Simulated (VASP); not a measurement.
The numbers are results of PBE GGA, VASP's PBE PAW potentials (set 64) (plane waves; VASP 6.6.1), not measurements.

The input files of a VASP run:

INCAR:
```
SYSTEM=Mo54
PREC=Normal; ENCUT=300; LREAL=Auto
ISYM=0
EDIFF=1E-5; NELM=100; NELMIN=4
ALGO=Fast
ISMEAR=-1; SIGMA=0.1896
GGA=PE
RANDOM_SEED=80615 0 0
IBRION=0; NSW=200; ISIF=2
POTIM=2.5; TEBEG=2200; TEEND=2200
MDALGO=2; SMASS=0
LWAVE=.FALSE.; LCHARG=.FALSE.
```

### KPOINTS
```
Automatic mesh
0
Gamma
1 1 1
0 0 0
```

**POSCAR**
```
Mo54
1.0
  9.4500000000   0.0000000000   0.0000000000
  0.0000000000   9.4500000000   0.0000000000
  0.0000000000   0.0000000000   9.4500000000
Mo
54
Cart
  0.0000000000   0.0000000000   0.0000000000
  3.1499968500   0.0000000000   0.0000000000
  6.3000031500   0.0000000000   0.0000000000
  0.0000000000   3.1499968500   0.0000000000
  0.0000000000   0.0000000000   3.1499968500
  1.5750031500   1.5750031500   1.5750031500
  3.1499968500   3.1499968500   0.0000000000
  3.1499968500   0.0000000000   3.1499968500
  4.7250000000   1.5750031500   1.5750031500
  6.3000031500   3.1499968500   0.0000000000
  6.3000031500   0.0000000000   3.1499968500
  7.8749968500   1.5750031500   1.5750031500
  0.0000000000   6.3000031500   0.0000000000
  0.0000000000   3.1499968500   3.1499968500
  1.5750031500   4.7250000000   1.5750031500
  3.1499968500   6.3000031500   0.0000000000
  0.0000000000   0.0000000000   6.3000031500
  1.5750031500   1.5750031500   4.7250000000
  3.1499968500   3.1499968500   3.1499968500
  4.7250000000   4.7250000000   1.5750031500
  6.3000031500   6.3000031500   0.0000000000
  3.1499968500   0.0000000000   6.3000031500
  4.7250000000   1.5750031500   4.7250000000
  6.3000031500   3.1499968500   3.1499968500
  7.8749968500   4.7250000000   1.5750031500
  6.3000031500   0.0000000000   6.3000031500
  7.8749968500   1.5750031500   4.7250000000
  0.0000000000   6.3000031500   3.1499968500
  1.5750031500   7.8749968500   1.5750031500
  0.0000000000   3.1499968500   6.3000031500
  1.5750031500   4.7250000000   4.7250000000
  3.1499968500   6.3000031500   3.1499968500
  4.7250000000   7.8749968500   1.5750031500
  1.5750031500   1.5750031500   7.8749968500
  3.1499968500   3.1499968500   6.3000031500
  4.7250000000   4.7250000000   4.7250000000
  6.3000031500   6.3000031500   3.1499968500
  7.8749968500   7.8749968500   1.5750031500
  4.7250000000   1.5750031500   7.8749968500
  6.3000031500   3.1499968500   6.3000031500
  7.8749968500   4.7250000000   4.7250000000
  7.8749968500   1.5750031500   7.8749968500
  0.0000000000   6.3000031500   6.3000031500
  1.5750031500   7.8749968500   4.7250000000
  1.5750031500   4.7250000000   7.8749968500
  3.1499968500   6.3000031500   6.3000031500
  4.7250000000   7.8749968500   4.7250000000
  4.7250000000   4.7250000000   7.8749968500
  6.3000031500   6.3000031500   6.3000031500
  7.8749968500   7.8749968500   4.7250000000
  7.8749968500   4.7250000000   7.8749968500
  1.5750031500   7.8749968500   7.8749968500
  4.7250000000   7.8749968500   7.8749968500
  7.8749968500   7.8749968500   7.8749968500
```

POTCAR, in this order: Mo (PBE.64 set). Program: vasp_gam.

The run wrote:

File OSZICAR:
```
...
RMM:   6    -0.580733971157E+03   -0.68372E-05   -0.69262E-05   248   0.518E-03
    189 T=  1585. E= -.57270993E+03 F= -.58073397E+03 E0= -.57821739E+03  EK= 0.10858E+02 SP= -.29E+01 SK= 0.25E-01
       N       E                     dE             d eps       ncg     rms          rms(c)
DAV:   1    -0.580627841448E+03    0.10612E+00   -0.90629E-02   728   0.115E+00    0.497E-02
RMM:   2    -0.580628315327E+03   -0.47388E-03   -0.87186E-03   392   0.234E-01    0.474E-02
RMM:   3    -0.580628508154E+03   -0.19283E-03   -0.20502E-03   517   0.615E-02    0.258E-02
RMM:   4    -0.580628542676E+03   -0.34522E-04   -0.41033E-04   551   0.224E-02    0.178E-02
RMM:   5    -0.580628553070E+03   -0.10394E-04   -0.11909E-04   306   0.850E-03    0.121E-02
RMM:   6    -0.580628559376E+03   -0.63058E-05   -0.64226E-05   239   0.507E-03
    190 T=  1561. E= -.57270980E+03 F= -.58062856E+03 E0= -.57809935E+03  EK= 0.10692E+02 SP= -.28E+01 SK= 0.13E-02
       N       E                     dE             d eps       ncg     rms          rms(c)
DAV:   1    -0.580506569765E+03    0.12198E+00   -0.96382E-02   744   0.115E+00    0.499E-02
RMM:   2    -0.580506992525E+03   -0.42276E-03   -0.81417E-03   392   0.231E-01    0.448E-02
RMM:   3    -0.580507147590E+03   -0.15507E-03   -0.16616E-03   509   0.580E-02    0.232E-02
RMM:   4    -0.580507179033E+03   -0.31443E-04   -0.36596E-04   547   0.210E-02    0.172E-02
RMM:   5    -0.580507188967E+03   -0.99339E-05   -0.11238E-04   313   0.791E-03    0.115E-02
RMM:   6    -0.580507195043E+03   -0.60762E-05   -0.61081E-05   239   0.470E-03
    191 T=  1545. E= -.57270963E+03 F= -.58050720E+03 E0= -.57796431E+03  EK= 0.10587E+02 SP= -.28E+01 SK= 0.81E-02
       N       E                     dE             d eps       ncg     rms          rms(c)
DAV:   1    -0.580374654970E+03    0.13253E+00   -0.97039E-02   744   0.114E+00    0.457E-02
RMM:   2    -0.580375158619E+03   -0.50365E-03   -0.88965E-03   392   0.236E-01    0.435E-02
RMM:   3    -0.580375379478E+03   -0.22086E-03   -0.22794E-03   525   0.623E-02    0.250E-02
RMM:   4    -0.580375412270E+03   -0.32792E-04   -0.38356E-04   543   0.217E-02    0.167E-02
RMM:   5    -0.580375423281E+03   -0.11010E-04   -0.12097E-04   312   0.824E-03    0.119E-02
RMM:   6    -0.580375430171E+03   -0.68900E-05   -0.69491E-05   240   0.501E-03
    192 T=  1540. E= -.57270907E+03 F= -.58037543E+03 E0= -.57781822E+03  EK= 0.10549E+02 SP= -.29E+01 SK= 0.48E-01
       N       E                     dE             d eps       ncg     rms          rms(c)
DAV:   1    -0.580237051020E+03    0.13837E+00   -0.79701E-02   772   0.114E+00    0.472E-02
RMM:   2    -0.580237622790E+03   -0.57177E-03   -0.95311E-03   394   0.236E-01    0.429E-02
RMM:   3    -0.580237929873E+03   -0.30708E-03   -0.31353E-03   531   0.651E-02    0.240E-02
RMM:   4    -0.580237974387E+03   -0.44514E-04   -0.48719E-04   548   0.224E-02    0.165E-02
RMM:   5    -0.580237989610E+03   -0.15223E-04   -0.16127E-04   335   0.883E-03    0.123E-02
RMM:   6    -0.580237996748E+03   -0.71380E-05   -0.72279E-05   246   0.524E-03
    193 T=  1545. E= -.57270862E+03 F= -.58023800E+03 E0= -.57766596E+03  EK= 0.10584E+02 SP= -.32E+01 SK= 0.12E+00
       N       E                     dE             d eps       ncg     rms          rms(c)
DAV:   1    -0.580096080111E+03    0.14191E+00   -0.88634E-02   768   0.113E+00    0.489E-02
RMM:   2    -0.580096762595E+03   -0.68248E-03   -0.10707E-02   398   0.236E-01    0.457E-02
RMM:   3    -0.580097186223E+03   -0.42363E-03   -0.43637E-03   556   0.706E-02    0.275E-02
RMM:   4    -0.580097247392E+03   -0.61168E-04   -0.69454E-04   543   0.251E-02    0.174E-02
RMM:   5    -0.580097263640E+03   -0.16248E-04   -0.18226E-04   337   0.104E-02    0.126E-02
RMM:   6    -0.580097271694E+03   -0.80540E-05   -0.82852E-05   272   0.584E-03
    194 T=  1561. E= -.57270826E+03 F= -.58009727E+03 E0= -.57751052E+03  EK= 0.10694E+02 SP= -.35E+01 SK= 0.23E+00
       N       E                     dE             d eps       ncg     rms          rms(c)
DAV:   1    -0.579954452742E+03    0.14281E+00   -0.99686E-02   712   0.114E+00    0.446E-02
RMM:   2    -0.579955015179E+03   -0.56244E-03   -0.95565E-03   395   0.240E-01    0.427E-02
RMM:   3    -0.579955322761E+03   -0.30758E-03   -0.31964E-03   545   0.661E-02    0.267E-02
RMM:   4    -0.579955372409E+03   -0.49648E-04   -0.55827E-04   548   0.243E-02    0.177E-02
RMM:   5    -0.579955389591E+03   -0.17182E-04   -0.18958E-04   349   0.983E-03    0.123E-02
RMM:   6    -0.579955398254E+03   -0.86625E-05   -0.87618E-05   255   0.550E-03
    195 T=  1589. E= -.57270786E+03 F= -.57995540E+03 E0= -.57735504E+03  EK= 0.10883E+02 SP= -.40E+01 SK= 0.36E+00
       N       E                     dE             d eps       ncg     rms          rms(c)
DAV:   1    -0.579812130984E+03    0.14326E+00   -0.80158E-02   776   0.116E+00    0.532E-02
RMM:   2    -0.579812744151E+03   -0.61317E-03   -0.10220E-02   395   0.243E-01    0.448E-02
RMM:   3    -0.579813127095E+03   -0.38294E-03   -0.39528E-03   564   0.706E-02    0.254E-02
RMM:   4    -0.579813169087E+03   -0.41993E-04   -0.48657E-04   528   0.237E-02    0.158E-02
RMM:   5    -0.579813183197E+03   -0.14110E-04   -0.15585E-04   355   0.998E-03    0.111E-02
RMM:   6    -0.579813188814E+03   -0.56168E-05   -0.57974E-05   249   0.552E-03
    196 T=  1628. E= -.57270727E+03 F= -.57981319E+03 E0= -.57720050E+03  EK= 0.11155E+02 SP= -.46E+01 SK= 0.51E+00
       N       E                     dE             d eps       ncg     rms          rms(c)
DAV:   1    -0.579668749510E+03    0.14443E+00   -0.92592E-02   744   0.116E+00    0.474E-02
RMM:   2    -0.579669194515E+03   -0.44500E-03   -0.86130E-03   394   0.239E-01    0.412E-02
RMM:   3    -0.579669373765E+03   -0.17925E-03   -0.18839E-03   527   0.597E-02    0.239E-02
RMM:   4    -0.579669410344E+03   -0.36578E-04   -0.40568E-04   544   0.213E-02    0.166E-02
RMM:   5    -0.579669420046E+03   -0.97023E-05   -0.10906E-04   313   0.833E-03    0.113E-02
RMM:   6    -0.579669425015E+03   -0.49694E-05   -0.51835E-05   240   0.504E-03
    197 T=  1680. E= -.57270696E+03 F= -.57966943E+03 E0= -.57704677E+03  EK= 0.11509E+02 SP= -.52E+01 SK= 0.67E+00
       N       E                     dE             d eps       ncg     rms          rms(c)
DAV:   1    -0.579518983688E+03    0.15044E+00   -0.79036E-02   776   0.118E+00    0.519E-02
RMM:   2    -0.579519456408E+03   -0.47272E-03   -0.92017E-03   392   0.244E-01    0.464E-02
RMM:   3    -0.579519679324E+03   -0.22292E-03   -0.23506E-03   527   0.629E-02    0.254E-02
RMM:   4    -0.579519719311E+03   -0.39988E-04   -0.45608E-04   552   0.223E-02    0.174E-02
RMM:   5    -0.579519729858E+03   -0.10547E-04   -0.12017E-04   327   0.863E-03    0.119E-02
RMM:   6    -0.579519735499E+03   -0.56411E-05   -0.57774E-05   240   0.505E-03
    198 T=  1743. E= -.57270657E+03 F= -.57951974E+03 E0= -.57689005E+03  EK= 0.11942E+02 SP= -.60E+01 SK= 0.84E+00
       N       E                     dE             d eps       ncg     rms          rms(c)
DAV:   1    -0.579357654618E+03    0.16208E+00   -0.83018E-02   776   0.121E+00    0.481E-02
RMM:   2    -0.579358157413E+03   -0.50279E-03   -0.96443E-03   392   0.252E-01    0.430E-02
RMM:   3    -0.579358375035E+03   -0.21762E-03   -0.22426E-03   531   0.623E-02    0.253E-02
RMM:   4    -0.579358417643E+03   -0.42608E-04   -0.46395E-04   546   0.222E-02    0.178E-02
RMM:   5    -0.579358428438E+03   -0.10795E-04   -0.12106E-04   333   0.888E-03    0.126E-02
RMM:   6    -0.579358433189E+03   -0.47515E-05   -0.49156E-05   239   0.520E-03
    199 T=  1817. E= -.57270643E+03 F= -.57935843E+03 E0= -.57672517E+03  EK= 0.12450E+02 SP= -.68E+01 SK= 0.10E+01
       N       E                     dE             d eps       ncg     rms          rms(c)
DAV:   1    -0.579176258840E+03    0.18217E+00   -0.86651E-02   776   0.124E+00    0.533E-02
RMM:   2    -0.579176741210E+03   -0.48237E-03   -0.97855E-03   391   0.259E-01    0.454E-02
RMM:   3    -0.579176910948E+03   -0.16974E-03   -0.17932E-03   498   0.611E-02    0.235E-02
RMM:   4    -0.579176951989E+03   -0.41041E-04   -0.44514E-04   563   0.229E-02    0.174E-02
RMM:   5    -0.579176961210E+03   -0.92215E-05   -0.10438E-04   321   0.858E-03    0.124E-02
RMM:   6    -0.579176965138E+03   -0.39277E-05   -0.41214E-05   237   0.511E-03
    200 T=  1901. E= -.57270671E+03 F= -.57917697E+03 E0= -.57654388E+03  EK= 0.13021E+02 SP= -.77E+01 SK= 0.11E+01
```

OUTCAR:
```
------------------------ aborting loop because EDIFF is reached ----------------------------------------
  FORCE on cell =-STRESS in cart. coord.  units (eV):
  Direction    XX          YY          ZZ          XY          YZ          ZX
  --------------------------------------------------------------------------------------
  Total       40.0209514     37.4059695     41.1225768      0.8216941      0.9124892     -0.8699936
  in kB       75.9805732     71.0159779     78.0720310      1.5600025      1.7323789     -1.6517001
  external PRESSURE =      75.0228607 kB  Pullay stress =       0.0000000 kB
  kinetic pressure (ideal gas correction) =     16.12 kB
  total pressure  =     91.14 kB
  Total+kin.    96.334      88.214      88.886      -1.390       3.248       1.091
  volume of cell :      843.91
      direct lattice vectors                 reciprocal lattice vectors
     9.450000000  0.000000000  0.000000000     0.105820106  0.000000000  0.000000000
     0.000000000  9.450000000  0.000000000     0.000000000  0.105820106  0.000000000
     0.000000000  0.000000000  9.450000000     0.000000000  0.000000000  0.105820106
 POSITION                                       TOTAL-FORCE (eV/Angst)
 -----------------------------------------------------------------------------------
      9.40257      0.02054      9.40287         0.395176     -0.582399     -0.041222
      3.11773      0.02721      0.13979         0.259523     -0.473449     -0.872326
      6.17295      9.27822      0.06342         0.866526      1.981070      0.316319
      0.08779      2.98631      0.07136        -0.378800      0.443892     -0.416991
      9.36440      9.37152      3.22820         0.932079      0.093513     -0.880306
      1.76163      1.54454      1.53793        -2.253996      0.704785     -0.533677
      3.15171      3.07058      0.07494         0.595081      0.897666     -0.084155
      3.34116      0.03542      3.04613        -1.870809     -0.970882      1.704730
      4.77589      1.63111      1.71891         0.117465      0.272895     -1.801805
      6.24650      3.11402      0.17858         0.885703     -0.184746     -1.015677
      6.34362      0.05584      3.19715        -0.196114     -1.541324      0.374039
      7.80401      1.47597      1.34182         0.655801      0.960791      1.203273
      9.44463      6.11027      0.06580         0.596770      0.880886     -0.869483
      0.23738      3.14057      3.07821        -1.250984     -1.241548      0.959120
      1.57863      4.69415      1.52999         0.696349      0.600953     -0.018001
      3.15386      6.18552      0.18502         0.360126      0.756311     -0.822758
      9.29604      9.37636      6.32978         1.448598     -0.270433     -0.341912
      1.45122      1.49503      4.49397         0.328985      0.918195      0.969083
      3.26138      3.27407      3.08671         0.591343     -1.665349      1.411954
      4.92705      4.80674      1.68638        -1.371615     -0.645262     -0.744869
      6.38863      6.31073      0.03645        -0.472969     -1.403750      0.171807
      3.07989      0.14025      6.30296        -0.124970     -1.207328     -0.184709
      4.48241      1.56513      4.76962         1.421688      1.158971     -0.749058
      6.62852      2.94063      3.27006        -1.734175      1.777801      0.015058
      7.90717      4.65019      1.47981         0.145536      0.064718      0.930398
      6.28912      0.00276      6.41740        -1.537154     -0.968444     -0.842182
      7.79971      1.54885      4.71753         0.941568      0.652966     -0.659282
      0.02511      6.06608      3.22234         0.495498      1.379584      0.251853
      1.35353      7.98453      1.25322         1.577765     -0.910637      2.014292
      0.09571      3.12218      6.43880        -1.029078     -0.005413     -0.895237
      1.78581      4.71953      4.62369        -2.784953      0.946248      0.360183
      3.21782      6.25589      3.29282         0.702526      0.517075     -0.968961
      4.87130      7.71474      1.63976        -1.491327      1.732886     -0.860317
      1.44950      1.59669      7.73454         0.213311      0.125629      0.537704
      2.95822      3.24905      6.20833         2.253998     -0.920147      1.501824
      4.77897      4.86124      4.81758        -0.051351     -0.154132     -1.412551
      6.57947      6.29617      3.10876        -1.852468     -0.584691      1.326148
      7.91029      7.80321      1.39621        -0.309189      0.679425      1.553561
      4.63980      1.87694      7.83559        -1.239474     -2.010043      0.331627
      6.13576      3.10033      6.38796         1.149802      1.500037     -1.363364
      7.87221      4.86138      4.80421         0.501445     -0.943817     -0.597163
      7.52490      1.57198      7.55474         2.578352      0.253826      3.632012
      0.01210      6.14395      6.31400         0.491116      0.733089      0.652786
      1.57012      7.93548      4.59518        -0.763713     -0.350053     -0.301723
      1.70641      4.82885      7.93101        -0.795871     -0.700909     -1.065167
      3.30561      6.37072      6.29779        -1.475314     -0.525781      0.980241
      4.56605      7.94327      4.66566         1.576732      0.507323      0.458029
      4.83001      4.80646      7.82255        -1.146423      1.002357      0.876149
      6.29271      6.35333      6.39881         0.840064     -0.405380      0.122543
      7.79112      8.01203      4.64329         0.315714     -1.059710      0.632995
      7.92157      4.69163      7.97723        -0.637002      0.066190     -1.514147
      1.45117      7.87405      7.63527         0.027711      0.673197      0.754283
      4.45527      8.24587      8.01411         1.372248     -2.908872     -1.369436
      7.82887      7.83689      8.01078        -0.589495      0.371867     -2.771222
 -----------------------------------------------------------------------------------
    total drift:                               -0.022647      0.019645      0.044309
  FREE ENERGIE OF THE ION-ELECTRON SYSTEM (eV)
  ---------------------------------------------------
  free  energy   TOTEN  =      -579.1769651381 eV

  energy  without entropy=     -573.9108048163  energy(sigma->0) =     -576.54388498
  ENERGY OF THE ELECTRON-ION-THERMOSTAT SYSTEM (eV)
  ---------------------------------------------------
% ion-electron   TOTEN  =      -579.176965  see above
  kinetic energy EKIN   =        13.020568
  kin. lattice  EKIN_LAT=         0.000000  (temperature 1900.58 K)
  nose potential ES     =        -7.686394
  nose kinetic   EPS    =         1.136083
  ---------------------------------------------------
  total energy   ETOTAL =      -572.706708 eV
```
(Selected blocks of OUTCAR.)

File CONTCAR:
```
Mo54
   1.00000000000000
     9.4499999999999993    0.0000000000000000    0.0000000000000000
     0.0000000000000000    9.4499999999999993    0.0000000000000000
     0.0000000000000000    0.0000000000000000    9.4499999999999993
  Mo
    54
Direct
    -0.0050185433387281    0.0021738376871374   -0.0049875035515224
     0.3299183846864127    0.0028791720689966    0.0147927031084428
     0.6532223225996350   -0.0181782626888746    0.0067114866218020
     0.0092900169067230    0.3160121541481239    0.0075511203218265
    -0.0090579844928335   -0.0083044015735669    0.3416081059209848
     0.1864153490499900    0.1634432126407310    0.1627443335875292
     0.3335142959732247    0.3249286844584048    0.0079298060595752
     0.3535615045281059    0.0037485267615005    0.3223415365584628
     0.5053853233906797    0.1726039579365968    0.1818951745381489
     0.6610051348549760    0.3295257436808520    0.0188977166079206
     0.6712821652079637    0.0059085447651080    0.3383228548459893
     0.8258209266939375    0.1561872134465437    0.1419917265182958
    -0.0005687016603623    0.6465897307895029    0.0069629600478881
     0.0251195148403255    0.3323359525725566    0.3257362859920256
     0.1670510167844484    0.4967350113773545    0.1619039139616694
     0.3337419461205820    0.6545525369650054    0.0195785173913802
    -0.0162924263911333   -0.0077925631320590    0.6698174658357036
     0.1535687782373129    0.1582039572368630    0.4755528349454962
     0.3451197451557148    0.3464620985678441    0.3266358290120103
     0.5213808221121969    0.5086501301851363    0.1784526094757924
     0.6760458764356378    0.6678025442679527    0.0038573846092098
     0.3259147064314608    0.0148409382253559    0.6669798946153608
     0.4743286281955486    0.1656220939225870    0.5047221259239545
     0.7014301978879586    0.3111777080015114    0.3460381765530457
     0.8367373066332583    0.4920831812408517    0.1565932082898259
     0.6655148469737774    0.0002920716313085    0.6790896404683613
     0.8253661989197324    0.1638997211322896    0.4992097285258775
     0.0026574962346916    0.6419136083552622    0.3409887682848022
     0.1432311192433261    0.8449239552332711    0.1326153947725662
     0.0101279423268975    0.3303894582726162    0.6813539850300576
     0.1889745173060840    0.4994209230176017    0.4892794206680000
     0.3405104046337800    0.6619984713876291    0.3484465869306832
     0.5154810626473775    0.8163742670934681    0.1735192089654622
     0.1533861482523669    0.1689621924504546    0.8184695037404556
     0.3130390667104975    0.3438147013908153    0.6569664929395583
     0.5057107880524394    0.5144167750235333    0.5097972806282254
     0.6962403444815368    0.6662614999930094    0.3289697801576073
     0.8370676498081686    0.8257368895129057    0.1477467091685752
     0.4909838047995571    0.1986183232759761    0.8291629142631777
     0.6492867840234399    0.3280777446026120    0.6759742480459817
     0.8330381906047738    0.5144318037585976    0.5083819093376830
     0.7962858055964978    0.1663470682112929    0.7994435717119295
     0.0012807471225019    0.6501530908227968    0.6681478758289645
     0.1661500454795491    0.8397330633844743    0.4862619273780994
     0.1805727566147563    0.5109891678784230    0.8392604799263226
     0.3497998697576357    0.6741505396824499    0.6664330103738694
     0.4831798178234820    0.8405577951352082    0.4937201709057276
     0.5111123616082985    0.5086205999431169    0.8277826000124262
     0.6658948531393317    0.6723101345594297    0.6771227312857203
     0.8244566626736712    0.8478333828411760    0.4913537494080830
     0.8382618086745182    0.4964689160179928    0.8441517179688284
     0.1535634160208295    0.8332325393309569    0.8079646985275936
     0.4714569869583149    0.8725789865993521    0.8480537697854529
     0.8284521966691304    0.8293006059099637    0.8477018571690931
```

At this cut-off the stress carries a Pulay error, which pulls relaxed volumes low.

The cell is a supercell, built from Mo (bcc). Its lattice is the typed one, not relaxed at this level. Γ alone is a coarse mesh for a metal cell of 54 atoms, so energies, forces and pressure aren't converged in k-points. The 200 steps of 2.5 fs are also too few to equilibrate: the temperature still swings widely, and the last step's pressure is a snapshot, not a thermal average at 2200 K.
